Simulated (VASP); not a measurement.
## VASP 6.6.1 run: LaP

INCAR

```
LCHARG = .FALSE.
NELECT = 15.98
PREC = Accurate
IBRION = -1
LREAL = .FALSE.
LASPH = .TRUE.
SIGMA = 0.02
LWAVE = .FALSE.
ISMEAR = -1
METAGGA = R2SCAN
ENCUT = 520
EDIFF = 1E-9
ISIF = 2
NELM = 74
NBANDS = 15
ALGO = Normal
NSW = 0
```

KPOINTS

```
KPOINTS created by Atomic Simulation Environment
0
Gamma
5 5 5
0 0 0
```

POSCAR

```
La P
 1.0000000000000000
     0.0000000000000000    3.0526313228999999    3.0526313228999999
     3.0526313228999999    0.0000000000000000    3.0526313228999999
     3.0526313228999999    3.0526313228999999    0.0000000000000000
 La  P
   1   1
Cartesian
  0.0000000000000000  0.0000000000000000  0.0000000000000000
  3.0526313228999999  3.0526313228999999  3.0526313228999999
```

The recommended PBE PAW datasets give the neutral cell 16 valence electrons.

Command

```
mpirun -np 1 vasp_std
```

OSZICAR

```
N       E                     dE             d eps       ncg     rms          rms(c)
DAV:   1     0.987940619594E+02    0.98794E+02   -0.54202E+03   300   0.130E+03
DAV:   2    -0.342052397488E+02   -0.13300E+03   -0.12187E+03   380   0.207E+02
DAV:   3    -0.459788504186E+02   -0.11774E+02   -0.11524E+02   412   0.992E+01
DAV:   4    -0.467017083241E+02   -0.72286E+00   -0.72048E+00   578   0.181E+01
DAV:   5    -0.467213682568E+02   -0.19660E-01   -0.19641E-01   373   0.296E+00    0.468E+00
DAV:   6    -0.424408844141E+02    0.42805E+01   -0.15786E+00   469   0.823E+00    0.345E+00
DAV:   7    -0.424785900306E+02   -0.37706E-01   -0.83723E-01   530   0.518E+00    0.165E+00
DAV:   8    -0.424927035763E+02   -0.14114E-01   -0.35563E-01   513   0.364E+00    0.778E-01
DAV:   9    -0.424820162633E+02    0.10687E-01   -0.78158E-02   479   0.162E+00    0.233E-01
DAV:  10    -0.424816869120E+02    0.32935E-03   -0.98264E-03   544   0.673E-01    0.160E-01
...
DAV:  19    -0.424821748451E+02    0.16118E-06   -0.52652E-08   397   0.176E-03    0.396E-03
DAV:  20    -0.424821744407E+02    0.40437E-06   -0.21290E-07   465   0.374E-03    0.314E-03
DAV:  21    -0.424821740549E+02    0.38573E-06   -0.28135E-07   475   0.422E-03    0.209E-03
DAV:  22    -0.424821738393E+02    0.21562E-06   -0.17280E-07   545   0.310E-03    0.123E-03
DAV:  23    -0.424821737313E+02    0.10798E-06   -0.55433E-08   491   0.178E-03    0.711E-04
DAV:  24    -0.424821736565E+02    0.74875E-07   -0.30812E-08   529   0.143E-03    0.285E-04
DAV:  25    -0.424821736327E+02    0.23786E-07   -0.74184E-09   545   0.622E-04    0.106E-04
DAV:  26    -0.424821736281E+02    0.46184E-08   -0.48479E-10   256   0.217E-04    0.610E-05
DAV:  27    -0.424821736282E+02   -0.12210E-09   -0.68374E-10   337   0.261E-04
   1 F= -.42482174E+02 E0= -.42481848E+02  d E =-.652111E-03
```

From OUTCAR

```
k-points           NKPTS =     10   k-points in BZ     NKDIM =     10   number of bands    NBANDS=     15

   NELECT =      15.9800    total number of electrons

   dimension x,y,z NGX =    32 NGY =   32 NGZ =   32
   dimension x,y,z NGXF=    64 NGYF=   64 NGZF=   64

  energy-cutoff  :      520.00
  volume of cell :       56.89
      direct lattice vectors                 reciprocal lattice vectors
     0.000000000  3.052631323  3.052631323    -0.163793117  0.163793117  0.163793117
     3.052631323  0.000000000  3.052631323     0.163793117 -0.163793117  0.163793117
     3.052631323  3.052631323  0.000000000     0.163793117  0.163793117 -0.163793117

 k-points in reciprocal lattice and weights: KPOINTS created by Atomic Simulation Env
   0.00000000  0.00000000  0.00000000       0.008
   0.20000000  0.00000000  0.00000000       0.064
   0.40000000  0.00000000  0.00000000       0.064
   0.20000000  0.20000000  0.00000000       0.048
   0.40000000  0.20000000  0.00000000       0.192
  -0.40000000  0.20000000  0.00000000       0.192
  -0.20000000  0.20000000  0.00000000       0.096
   0.40000000  0.40000000  0.00000000       0.048
   ...

 E-fermi :   6.1680

 k-point     1 :       0.0000    0.0000    0.0000
  band No.  band energies     occupation
      1     -26.9368      2.00000
      2     -10.0258      2.00000
      3     -10.0258      2.00000
      4     -10.0258      2.00000
      5      -3.4077      2.00000
      6       6.1612      1.16666
      7       6.1612      1.16665
      8       6.1612      1.16665
      9       8.1375      0.00000
     10       8.1375      0.00000
     11       8.1375      0.00000
     12       8.9035      0.00000
     13       8.9035      0.00000
     14       9.0842      0.00000
     15       9.6208      0.00000

 k-point     2 :       0.2000    0.0000    0.0000
  band No.  band energies     occupation
      1     -26.9224      2.00000
      2     -10.2501      2.00000
      3     -10.0404      2.00000
      4     -10.0404      2.00000
      5      -2.9535      2.00000
      6       4.8286      2.00000
      7       5.3187      2.00000
      8       5.3187      2.00000
      9       8.2349      0.00000
     10       8.6127      0.00000
     11       8.6127      0.00000
     12       9.3469      0.00000
     13       9.3469      0.00000
     14       9.3937      0.00000
     15       9.6252      0.00000

 k-point     3 :       0.4000    0.0000    0.0000
  band No.  band energies     occupation
      1     -26.8989      2.00000
      2     -10.5759      2.00000
      3     -10.0639      2.00000
      4     -10.0639      2.00000
      5      -2.1700      2.00000
      6       3.3190      2.00000
      7       4.5060      2.00000
      8       4.5060      2.00000
      9       8.7662      0.00000
     10       9.1608      0.00000
     11       9.1608      0.00000
     12       9.4673      0.00000
     13       9.4673      0.00000
     14       9.5492      0.00000
     15       9.6324      0.00000

 ...

  Total       -0.6092558     -0.6092558     -0.6092558     -0.0000000     -0.0000000      0.0000000
  in kB      -17.1576257    -17.1576257    -17.1576257     -0.0000000     -0.0000000      0.0000000
  external PRESSURE =     -17.1576257 kB  Pullay stress =       0.0000000 kB

 POSITION                                       TOTAL-FORCE (eV/Angst)
 -----------------------------------------------------------------------------------
      0.00000      0.00000      0.00000         0.000000     -0.000000      0.000000
      3.05263      3.05263      3.05263         0.000000      0.000000     -0.000000
 -----------------------------------------------------------------------------------
    total drift:                               -0.000000     -0.000000      0.000000

  FREE ENERGIE OF THE ION-ELECTRON SYSTEM (eV)
  ---------------------------------------------------
  free  energy   TOTEN  =       -42.4821736282 eV

  energy  without entropy=      -42.4815215177  energy(sigma->0) =      -42.48184757
```

It converged. Results: pressure -1.7 GPa.

The cell is charged and sits in a uniform background.

On sound settings r²SCAN gives a gap of 0.15 eV on its mesh and a pressure of -1.4 GPa for the intended cell.

The run took about 51 s on one core of a shared host (Intel Xeon Platinum 8488C) and held 0.19 GiB at most.
